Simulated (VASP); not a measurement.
Cost and result of VASP (PAW) for the lattice constant a of LiI (rock salt). Static lattice. The cost counts the five points of the equation of state, each on the mesh and cut-off of its row, so the ratios hold those differences too. With PBE it took about 50 core-seconds. Costs are core time on shared hosts, one run each; read them as rough ratios.

Unless said otherwise, spin-orbit coupling is left out, though it shifts the bands of the heavy elements here.

```csv
level,k-mesh,cut-off (eV),lattice constant a (Å),cost over PBE
LDA,8×8×8,520,?,within a factor of 2
PBEsol,8×8×8,520,5.906,within a factor of 2
PBE,8×8×8,520,6.021,reference
HSEsol,6×6×6,520,?,?
```

Problem. What belongs in the gaps?

Solution. 
- LDA, lattice constant a (Å): 5.808
- HSEsol, lattice constant a (Å): 5.907
- HSEsol, cost over PBE: about 30 times

Left out are levels that failed, ran on another kind of processor or have no fit band path; at most nine are shown.

The compound is LiI in the rock salt structure.
